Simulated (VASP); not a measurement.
# RbGdS2 (R-3m) in VASP: notebook

Runs on RbGdS2. Level: PBEsol+U. Tasks: single point.

All numbers are computed with VASP 6.6.1; they aren't measurements. Logs are shortened: lines on timing, memory, paths and dates and some standing lists are left out, and cuts for length are marked.

**1. The cell of the first run**

Symmetry: R-3m, No. 166, trigonal system. Conventional cell: a = 4.142 Å, b = 4.142 Å, c = 22.553 Å, α = 90.00°, β = 90.00°, γ = 120.00°. Rb (site symmetry -3m) has 6 S at 3.29 Å and 6 Rb at 4.14 Å and 6 Gd at 4.45 Å within 4.5 Å. Within 3.7 Å of Gd (site symmetry -3m) lie 6 S at 2.82 Å. Within 3.9 Å of S (site symmetry 3m) lie 3 Gd at 2.82 Å and 3 Rb at 3.29 Å and 3 S at 3.84 Å.

**2. Single point, PBEsol+U, collinear spin, ferromagnetic start**

Input file INCAR:

```
  PREC = Accurate
  ENCUT = 520
  EDIFF = 1E-6
  ISMEAR = 0
  SIGMA = 0.05
  LREAL = F
  LASPH = T
  NELM = 150
  ALGO = Normal
  ISIF = 2
  LWAVE = F
  LCHARG = F
  ISPIN = 2
  MAGMOM = 0 7 0 0
  LORBIT = 11
  LMAXMIX = 6
  LDAU = T
  LDAUTYPE = 2
  LDAUL = -1 3 -1
  LDAUU = 0 7 0
  LDAUJ = 0 0 0
  LDAUPRINT = 1
  GGA = PS
  NBANDS = 32
```

Input file KPOINTS:

```
regular mesh
0
Gamma
  5 5 5
```

Input file POSCAR:

```
RbGdS2
1.0
    2.0707520200      1.1955492400      7.5176200300
   -2.0707520200      1.1955492400      7.5176200300
    0.0000000000     -2.3910984700      7.5176200300
Rb Gd S
1 1 2
Direct
    0.5000000000      0.5000000000      0.5000000000
    0.0000000000      0.0000000000      0.0000000000
    0.2667000000      0.2667000000      0.2667000000
    0.7333000000      0.7333000000      0.7333000000
```

Potentials or basis: VASP PAW PBE potentials, release 64 (Rb_sv, Gd, S).

Launch:

```console
$ cat potpaw_PBE.64/Rb_sv/POTCAR potpaw_PBE.64/Gd/POTCAR potpaw_PBE.64/S/POTCAR > POTCAR
$ mpirun -np 1 vasp_std > vasp.out
```

OUTCAR:

```text
PREC = Accurate
   ENCUT = 520
   EDIFF = 1E-6
   ISMEAR = 0
   LREAL = F
   LASPH = T
   NELM = 150
   ISIF = 2
   ISPIN = 2
   LORBIT = 11
   GGA = PS

 ion  position               nearest neighbor table
   1  0.500  0.500  0.500-   3 3.29   4 3.29   3 3.29   3 3.29   4 3.29   4 3.29   2 4.45   2 4.45
                             2 4.45   2 4.45   2 4.45   2 4.45
   2  0.000  0.000  0.000-   4 2.82   3 2.82   4 2.82   4 2.82   3 2.82   3 2.82   1 4.45   1 4.45
                             1 4.45   1 4.45   1 4.45   1 4.45
   3  0.267  0.267  0.267-   2 2.82   2 2.82   2 2.82   1 3.29   1 3.29   1 3.29
   4  0.733  0.733  0.733-   2 2.82   2 2.82   2 2.82   1 3.29   1 3.29   1 3.29

  LATTYP: Found a trigonal (rhomboedric) cell.
 ALAT       =     7.8887237770
 COS(alpha) =     0.8621925539

  Lattice vectors:

 A1 = (   2.0707520200,   1.1955492400,   7.5176200300)
 A2 = (  -2.0707520200,   1.1955492400,   7.5176200300)
 A3 = (   0.0000000000,  -2.3910984700,   7.5176200300)

Analysis of symmetry for initial positions (statically):
=====================================================================
 Subroutine PRICEL returns:
 Original cell was already a primitive cell.

 Routine SETGRP: Setting up the symmetry group for a
 trigonal (rhombohedral) supercell.

 Subroutine GETGRP returns: Found 12 space group operations
 (whereof 12 operations were pure point group operations)
 out of a pool of 12 trial point group operations.

The static configuration has the point symmetry D_3d.

Analysis of symmetry for dynamics (positions and initial velocities):
=====================================================================
 Subroutine PRICEL returns:
 Original cell was already a primitive cell.

 Routine SETGRP: Setting up the symmetry group for a
 trigonal (rhombohedral) supercell.

 Subroutine GETGRP returns: Found 12 space group operations
 (whereof 12 operations were pure point group operations)
 out of a pool of 12 trial point group operations.

The dynamic configuration has the point symmetry D_3d.

Analysis of structural, dynamic, and magnetic symmetry:
=====================================================================
 Subroutine PRICEL returns:
 Original cell was already a primitive cell.

 Routine SETGRP: Setting up the symmetry group for a
 trigonal (rhombohedral) supercell.

 Subroutine GETGRP returns: Found 12 space group operations
 (whereof 12 operations were pure point group operations)
 out of a pool of 12 trial point group operations.

The overall configuration has the point symmetry D_3d.

 Subroutine INISYM returns: Found 12 space group operations
 (whereof 12 operations are pure point group operations),
 and found     1 'primitive' translations

----------------------------------------------------------------------------------------

[... 141 lines left out ...]
 -0.0014 -0.0000  0.0000  0.9920  0.0000  0.0000  0.0000
  0.0000  0.0004 -0.0000  0.0000  0.9915 -0.0000  0.0000
  0.0000  0.0000  0.0004  0.0000 -0.0000  0.9926 -0.0000
  0.0000 -0.0000  0.0000  0.0000  0.0000 -0.0000  0.9915

spin component  2

  0.0057 -0.0000 -0.0000 -0.0047  0.0000  0.0000  0.0000
 -0.0000  0.0063 -0.0000 -0.0000  0.0015  0.0000 -0.0000
 -0.0000 -0.0000  0.0026  0.0000 -0.0000  0.0015 -0.0000
 -0.0047 -0.0000  0.0000  0.0039 -0.0000  0.0000 -0.0000
  0.0000  0.0015 -0.0000 -0.0000  0.0026  0.0000  0.0000
  0.0000  0.0000  0.0015  0.0000  0.0000  0.0063  0.0000
  0.0000 -0.0000 -0.0000 -0.0000  0.0000  0.0000  0.0026

 occupancies and eigenvectors

  o =  0.0000  v =  0.0000  0.0000  0.0000  0.0000  0.0000  0.0000  0.0000  0.6370  0.0000  0.0000  0.7709 -0.0000 -0.0000  0.0000      0.0000  0.0000  0.0000  0.0000  0.0000  0.0000  0.0000  0.0000  0.0000  0.0000  0.0000  0.0000  0.0000  0.0000
  o =  0.0020  v =  0.0000  0.0000  0.0000  0.0000  0.0000  0.0000  0.0000 -0.0000  0.3426 -0.0000 -0.0000 -0.9395  0.0000  0.0000      0.0000  0.0000  0.0000  0.0000  0.0000  0.0000  0.0000  0.0000  0.0000  0.0000  0.0000  0.0000  0.0000  0.0000
  o =  0.0020  v =  0.0000  0.0000  0.0000  0.0000  0.0000  0.0000  0.0000 -0.0000  0.0000  0.9395 -0.0000 -0.0000 -0.3426  0.0000      0.0000  0.0000  0.0000  0.0000  0.0000  0.0000  0.0000  0.0000  0.0000  0.0000  0.0000  0.0000  0.0000  0.0000
  o =  0.0026  v =  0.0000  0.0000  0.0000  0.0000  0.0000  0.0000  0.0000  0.0000 -0.0000 -0.0000  0.0000  0.0000  0.0000  1.0000      0.0000  0.0000  0.0000  0.0000  0.0000  0.0000  0.0000  0.0000  0.0000  0.0000  0.0000  0.0000  0.0000  0.0000
  o =  0.0068  v =  0.0000  0.0000  0.0000  0.0000  0.0000  0.0000  0.0000  0.0000 -0.0000  0.3426  0.0000 -0.0000  0.9395  0.0000      0.0000  0.0000  0.0000  0.0000  0.0000  0.0000  0.0000  0.0000  0.0000  0.0000  0.0000  0.0000  0.0000  0.0000
  o =  0.0068  v =  0.0000  0.0000  0.0000  0.0000  0.0000  0.0000  0.0000 -0.0000 -0.9395 -0.0000  0.0000 -0.3426 -0.0000  0.0000      0.0000  0.0000  0.0000  0.0000  0.0000  0.0000  0.0000  0.0000  0.0000  0.0000  0.0000  0.0000  0.0000  0.0000
  o =  0.0095  v =  0.0000  0.0000  0.0000  0.0000  0.0000  0.0000  0.0000 -0.7709  0.0000  0.0000  0.6370  0.0000  0.0000 -0.0000      0.0000  0.0000  0.0000  0.0000  0.0000  0.0000  0.0000  0.0000  0.0000  0.0000  0.0000  0.0000  0.0000  0.0000
  o =  0.9908  v = -0.6299  0.0000  0.0000 -0.7767 -0.0000  0.0000  0.0000  0.0000  0.0000  0.0000  0.0000  0.0000  0.0000  0.0000      0.0000  0.0000  0.0000  0.0000  0.0000  0.0000  0.0000  0.0000  0.0000  0.0000  0.0000  0.0000  0.0000  0.0000
  o =  0.9913  v = -0.0000 -0.3295  0.0000 -0.0000  0.9442 -0.0000 -0.0000  0.0000  0.0000  0.0000  0.0000  0.0000  0.0000  0.0000      0.0000  0.0000  0.0000  0.0000  0.0000  0.0000  0.0000  0.0000  0.0000  0.0000  0.0000  0.0000  0.0000  0.0000
  o =  0.9913  v =  0.0000  0.0000  0.9442  0.0000 -0.0000 -0.3295  0.0000  0.0000  0.0000  0.0000  0.0000  0.0000  0.0000  0.0000      0.0000  0.0000  0.0000  0.0000  0.0000  0.0000  0.0000  0.0000  0.0000  0.0000  0.0000  0.0000  0.0000  0.0000
  o =  0.9915  v = -0.0000 -0.0000  0.0000 -0.0000  0.0000 -0.0000  1.0000  0.0000  0.0000  0.0000  0.0000  0.0000  0.0000  0.0000      0.0000  0.0000  0.0000  0.0000  0.0000  0.0000  0.0000  0.0000  0.0000  0.0000  0.0000  0.0000  0.0000  0.0000
  o =  0.9927  v = -0.0000 -0.0000 -0.3295 -0.0000 -0.0000 -0.9442  0.0000  0.0000  0.0000  0.0000  0.0000  0.0000  0.0000  0.0000      0.0000  0.0000  0.0000  0.0000  0.0000  0.0000  0.0000  0.0000  0.0000  0.0000  0.0000  0.0000  0.0000  0.0000
  o =  0.9927  v =  0.0000  0.9442 -0.0000 -0.0000  0.3295 -0.0000 -0.0000  0.0000  0.0000  0.0000  0.0000  0.0000  0.0000  0.0000      0.0000  0.0000  0.0000  0.0000  0.0000  0.0000  0.0000  0.0000  0.0000  0.0000  0.0000  0.0000  0.0000  0.0000
  o =  0.9937  v = -0.7767  0.0000 -0.0000  0.6299  0.0000 -0.0000 -0.0000  0.0000  0.0000  0.0000  0.0000  0.0000  0.0000  0.0000      0.0000  0.0000  0.0000  0.0000  0.0000  0.0000  0.0000  0.0000  0.0000  0.0000  0.0000  0.0000  0.0000  0.0000

 number of electron      38.9999997 magnetization       6.9999996

 Free energy of the ion-electron system (eV)
  ---------------------------------------------------
  ext. energy  EPLUGINS =         0.00000000
  ---------------------------------------------------
  free energy    TOTEN  =       -28.88079809 eV

  energy without entropy =      -28.88079809  energy(sigma->0) =      -28.88079809

 E-fermi :   1.8823     XC(G=0):  -9.1385

 val. band max:        1.5192297926   @ k =   0.0000   0.0000   0.0000
 cond. band min:       3.5882780685   @ k =  -0.4000  -0.4000   0.2000
 fundamental gap:      2.0690482760
 Fermi energy:         1.8822606566

 spin component 1

 k-point     1 :       0.0000    0.0000    0.0000
  band No.  band energies     occupation
      1     -42.6592      1.00000
      2     -24.0218      1.00000
      3     -20.0599      1.00000
      4     -19.9035      1.00000
      5     -19.9035      1.00000
      6      -9.6634      1.00000
[... 635 lines left out ...]
     30       7.5036      0.00000
     31       8.3649      0.00000
 Fermi energy:         1.8822606566

 spin component 2

 k-point     1 :       0.0000    0.0000    0.0000
  band No.  band energies     occupation
      1     -39.5145      1.00000
      2     -24.0232      1.00000
      3     -17.8920      1.00000
      4     -17.6766      1.00000
      5     -17.6766      1.00000
      6      -9.6623      1.00000
[... 635 lines left out ...]
     30       7.7362      0.00000
     31       8.6321      0.00000
 [bands above 31 left out]

------------------------ aborting loop because EDIFF is reached ----------------------------------------

  FORCE on cell =-STRESS in cart. coord.  units (eV):
  Direction    XX          YY          ZZ          XY          YZ          ZX
  --------------------------------------------------------------------------------------
  -------------------------------------------------------------------------------------
  Total       -1.5494647     -1.5494647     -0.7444251      0.0000000     -0.0000000      0.0000000
  in kB      -22.2313121    -22.2313121    -10.6808159      0.0000000     -0.0000000      0.0000000
  external PRESSURE =     -18.3811467 kB  Pullay stress =       0.0000000 kB

 VOLUME and BASIS-vectors are now :
 -----------------------------------------------------------------------------
  energy-cutoff  :      520.00
  volume of cell :      111.67
      direct lattice vectors                 reciprocal lattice vectors
     2.070752020  1.195549240  7.517620030     0.241458173  0.139405941  0.044340274
    -2.070752020  1.195549240  7.517620030    -0.241458173  0.139405941  0.044340274
     0.000000000 -2.391098470  7.517620030     0.000000000 -0.278811883  0.044340274

 POSITION                                       TOTAL-FORCE (eV/Angst)
 -----------------------------------------------------------------------------------
      0.00000      0.00000     11.27643         0.000000      0.000000      0.000000
      0.00000      0.00000      0.00000        -0.000000      0.000000     -0.000000
      0.00000      0.00000      6.01485         0.000000      0.000000      0.365848
      0.00000      0.00000     16.53801         0.000000     -0.000000     -0.365848
 -----------------------------------------------------------------------------------
    total drift:                                0.000000      0.000000      0.000000

  FREE ENERGIE OF THE ION-ELECTRON SYSTEM (eV)
  ---------------------------------------------------
  free  energy   TOTEN  =       -28.8807980922 eV

  energy  without entropy=      -28.8807980922  energy(sigma->0) =      -28.88079809

 total charge

# of ion       s       p       d       f       tot
--------------------------------------------------
    1        1.942   5.347   0.036   0.000   7.326
    2        2.027   5.619   0.451   6.968  15.065
    3        1.316   2.421   0.000   0.000   3.737
    4        1.316   2.421   0.000   0.000   3.737
--------------------------------------------------
tot          6.601  15.809   0.488   6.968  29.865

 magnetization (x)

# of ion       s       p       d       f       tot
--------------------------------------------------
    1       -0.000  -0.001  -0.000   0.000  -0.002
    2       -0.004  -0.077   0.049   6.909   6.877
    3       -0.003  -0.031   0.000   0.000  -0.034
    4       -0.003  -0.031   0.000   0.000  -0.034
--------------------------------------------------
tot         -0.009  -0.141   0.049   6.909   6.808
```

Run time: 5.5 min. Hardware: 1 thread of Intel Xeon 6975P-C (Granite Rapids), shared host; peak memory 0.73 GiB.

Results:

* Free energy: -28.8808 eV
* Pressure: -1.8 GPa
* Largest force: 0.366 eV/Å
* Band gap on the k mesh: 2.07 eV (least direct gap 2.57 eV)
* Net moment: 7.00 μB per cell
* Site moments: Rb -0.00; Gd +6.88; S -0.03 μB
* Valence electrons inside the program's atomic spheres: Rb 7.33; Gd 15.06; S 3.74

Forces in eV/Å, atoms in the order of the input:
```
Rb   0.000  0.000  0.000
Gd   0.000  0.000  0.000
S    0.000  0.000  0.366
S    0.000  0.000 -0.366
```

Eigenvalues of the final occupation matrices:
| site | spin | trace | eigenvalues |
| --- | --- | --- | --- |
| site 2 f | 1 | 6.94 | 0.99 0.99 0.99 0.99 0.99 0.99 0.99 |
| site 2 f | 2 | 0.03 | 0.00 0.00 0.00 0.00 0.01 0.01 0.01 |

Caveat: the PAW data sets were made with another functional, which shifts forces and pressure a little; spin-orbit coupling is left out, which moves the levels of the heavy elements; a cell with one magnetic atom can't hold antiferromagnetic order, which such compounds often take. The state reached can hang on the start; a lower one may exist.

**3. Single point, PBEsol+U, collinear spin**

Input file INCAR:

```
PREC = Accurate
ENCUT = 520
EDIFF = 1E-6
ISMEAR = 0
SIGMA = 0.05
LREAL = F
LASPH = T
NELM = 150
ALGO = Normal
ISIF = 2
LWAVE = F
LCHARG = T
ISPIN = 2
MAGMOM = 0 7.69 -0.05 -0.05
LORBIT = 11
LMAXMIX = 6
LDAU = T
LDAUTYPE = 2
LDAUL = -1 3 -1
LDAUU = 0 7 0
LDAUJ = 0 0 0
LDAUPRINT = 1
GGA = PS
LELF = T
LVHAR = T
NBANDS = 32
```

KPOINTS is that of step 2.

POSCAR is that of step 2.

Potentials or basis: VASP PAW PBE potentials, release 64 (Rb_sv, Gd, S).

Launch:

```console
$ cat potpaw_PBE.64/Rb_sv/POTCAR potpaw_PBE.64/Gd/POTCAR potpaw_PBE.64/S/POTCAR > POTCAR
$ mpirun -np 1 vasp_std > vasp.out
```

It took 7.9 min on 1 thread of Intel Xeon 6975P-C (Granite Rapids), shared host; peak memory 0.7 GiB.

The run converged. Its results:

| Item | Value |
| --- | --- |
| Free energy | -28.8808 eV |
| Pressure | -2.1 GPa |
| Largest force | 0.366 eV/Å |
| Band gap on the k mesh | 2.07 eV (least direct gap 2.57 eV) |
| Net moment | 7.00 μB per cell |
| Site moments | Rb -0.00; Gd +6.88; S -0.03 μB |
| Valence electrons inside the program's atomic spheres | Rb 7.33; Gd 15.06; S 3.74 |

Forces in eV/Å, atoms in the order of the input:
```
Rb   0.000  0.000  0.000
Gd   0.000  0.000  0.000
S    0.000  0.000  0.366
S    0.000  0.000 -0.366
```

Stress tensor (GPa, compression positive):
```
-2.47  0.00  0.00
 0.00 -2.47  0.00
 0.00  0.00 -1.31
```

Levels at points of the mesh, in eV from the valence-band top:
Spin up:
| k point | band 20 | band 21 | band 22 | band 23 | band 24 | band 25 | band 26 | band 27 |
| --- | --- | --- | --- | --- | --- | --- | --- | --- |
| (0.00, 0.00, 0.00) | -1.70 | -0.15 | 0.00 | 0.00 | 3.11 | 3.11 | 3.33 | 3.42 |
Spin down:
```
           k point  band 12  band 13  band 14  band 15  band 16  band 17  band 18  band 19  band 20  band 21
(0.00, 0.00, 0.00)    -1.58    -1.58    -0.30    -0.13    -0.13     3.51     3.74     3.74     3.84     4.67
```

Eigenvalues of the final occupation matrices:
```csv
site,spin,trace,eigenvalues
site 2 f,1,6.94,0.99 0.99 0.99 0.99 0.99 0.99 0.99
site 2 f,2,0.03,0.00 0.00 0.00 0.00 0.01 0.01 0.01
```

Caveat: the PAW data sets were made with another functional, which shifts forces and pressure a little; spin-orbit coupling is left out, which moves the levels of the heavy elements; a cell with one magnetic atom can't hold antiferromagnetic order, which such compounds often take. A k mesh can miss the band edges.

**4. Single point, PBEsol+U, collinear spin, ferromagnetic start**

Input file INCAR:

```
SYSTEM = RbGdS2
PREC = Accurate ; ENCUT = 520
EDIFF = 1E-6 ; ISMEAR = 0
SIGMA = 0.05 ; LREAL = .False.
LASPH = .True. ; NELM = 150
ALGO = Normal ; ISIF = 2
LWAVE = .False. ; LCHARG = .False.
ISPIN = 2 ; MAGMOM = 0 3.31 -0.02 -0.02
LORBIT = 11 ; LMAXMIX = 6
LDAU = .True. ; LDAUTYPE = 2
LDAUL = -1 3 -1 ; LDAUU = 0 7 0
LDAUJ = 0 0 0 ; LDAUPRINT = 1
GGA = PS ; NBANDS = 32
```

Input file KPOINTS:

```
regular mesh
0
Gamma
  5 5 5
  0 0 0
```

POSCAR is that of step 3.

Launch:

```console
$ cat potpaw_PBE.64/Rb_sv/POTCAR potpaw_PBE.64/Gd/POTCAR potpaw_PBE.64/S/POTCAR > POTCAR
$ mpirun -np 1 vasp_std > vasp.out
```

It took 4.6 min on 1 thread of Intel Xeon 6975P-C (Granite Rapids), shared host; peak memory 0.73 GiB.

It converged, with:

| Item | Value |
| --- | --- |
| Free energy | -28.8808 eV |
| Pressure | -1.8 GPa |
| Largest force | 0.367 eV/Å |
| Band gap on the k mesh | 2.07 eV (least direct gap 2.57 eV) |
| Net moment | 7.00 μB per cell |
| Site moments | Rb -0.00; Gd +6.88; S -0.03 μB |
| Valence electrons inside the program's atomic spheres | Rb 7.33; Gd 15.06; S 3.74 |

Forces on the atoms (eV/Å):
```
Rb   0.000  0.000  0.000
Gd   0.000  0.000  0.000
S    0.000  0.000  0.367
S    0.000  0.000 -0.367
```

Stress tensor (GPa, compression positive):
```
-2.21  0.00  0.00
 0.00 -2.21  0.00
 0.00  0.00 -1.06
```

Levels at points of the mesh, in eV from the valence-band top:
Spin up:
```tsv
k point	band 19	band 20	band 21	band 22	band 23	band 24	band 25	band 26	band 27	band 28
(0.00, 0.00, 0.00)	-1.70	-1.70	-0.15	0.00	0.00	3.11	3.11	3.34	3.42	5.21
```
Spin down:
| k point | band 13 | band 14 | band 15 | band 16 | band 17 | band 18 | band 19 | band 20 |
| --- | --- | --- | --- | --- | --- | --- | --- | --- |
| (0.00, 0.00, 0.00) | -1.58 | -0.30 | -0.12 | -0.12 | 3.51 | 3.74 | 3.74 | 3.84 |

Eigenvalues of the final occupation matrices:
| site | spin | trace | eigenvalues |
| --- | --- | --- | --- |
| site 2 f | 1 | 6.94 | 0.99 0.99 0.99 0.99 0.99 0.99 0.99 |
| site 2 f | 2 | 0.03 | 0.00 0.00 0.00 0.00 0.01 0.01 0.01 |

Caveat: the PAW data sets were made with another functional, which shifts forces and pressure a little; spin-orbit coupling is left out, which moves the levels of the heavy elements; a cell with one magnetic atom can't hold antiferromagnetic order, which such compounds often take. The state reached can hang on the start; a lower one may exist.

**5. Single point, PBEsol+U, collinear spin**

Input file INCAR:

```
SYSTEM = RbGdS2
PREC = Accurate ; ENCUT = 520
EDIFF = 1E-6 ; ISMEAR = 0
SIGMA = 0.05 ; LREAL = .FALSE.
LASPH = .TRUE. ; NELM = 150
ALGO = Normal ; ISIF = 2
LWAVE = .FALSE. ; LCHARG = .TRUE.
ISPIN = 2 ; MAGMOM = 0 7.69 -0.05 -0.05
LORBIT = 11 ; LMAXMIX = 6
LDAU = .TRUE. ; LDAUTYPE = 2
LDAUL = -1 3 -1 ; LDAUU = 0 7 0
LDAUJ = 0 0 0 ; LDAUPRINT = 1
GGA = PS ; LELF = .TRUE.
LVHAR = .TRUE. ; NBANDS = 32
```

Input file KPOINTS:

```
Automatic mesh
0
G
  5 5 5
  0 0 0
```

POSCAR is that of step 4.

Launch:

```console
$ cat potpaw_PBE.64/Rb_sv/POTCAR potpaw_PBE.64/Gd/POTCAR potpaw_PBE.64/S/POTCAR > POTCAR
$ mpirun -np 1 vasp_std > vasp.out
```

It took 5.7 min on 1 thread of Intel Xeon 6975P-C (Granite Rapids), shared host; peak memory 0.7 GiB.

Results (log left out):

```yaml
Free_energy: -28.8808 eV
Pressure: -2.1 GPa
Largest_force: 0.366 eV/Å
Band_gap_on_the_k_mesh: 2.07 eV (least direct gap 2.57 eV)
Net_moment: 7.00 μB per cell
Site_moments: Rb -0.00; Gd +6.88; S -0.03 μB
Valence_electrons_inside_the_program's_atomic_spheres: Rb 7.33; Gd 15.06; S 3.74
```

Forces in eV/Å, atoms in the order of the input:
```
Rb   0.000  0.000  0.000
Gd   0.000  0.000  0.000
S    0.000  0.000  0.366
S    0.000  0.000 -0.366
```

Stress tensor (GPa, compression positive):
```
-2.47  0.00  0.00
 0.00 -2.47  0.00
 0.00  0.00 -1.31
```

Levels at points of the mesh, in eV from the valence-band top:
Spin up:
| k point | band 21 | band 22 | band 23 | band 24 | band 25 | band 26 |
| --- | --- | --- | --- | --- | --- | --- |
| (0.00, 0.00, 0.00) | -0.15 | 0.00 | 0.00 | 3.11 | 3.11 | 3.33 |
Spin down:
```csv
k point,band 14,band 15,band 16,band 17,band 18,band 19
"(0.00, 0.00, 0.00)",-0.30,-0.13,-0.13,3.51,3.74,3.74
```

Eigenvalues of the final occupation matrices:
| site | spin | trace | eigenvalues |
| --- | --- | --- | --- |
| site 2 f | 1 | 6.94 | 0.99 0.99 0.99 0.99 0.99 0.99 0.99 |
| site 2 f | 2 | 0.03 | 0.00 0.00 0.00 0.00 0.01 0.01 0.01 |

Caveat: the PAW data sets were made with another functional, which shifts forces and pressure a little; spin-orbit coupling is left out, which moves the levels of the heavy elements; a cell with one magnetic atom can't hold antiferromagnetic order, which such compounds often take. A k mesh can miss the band edges.
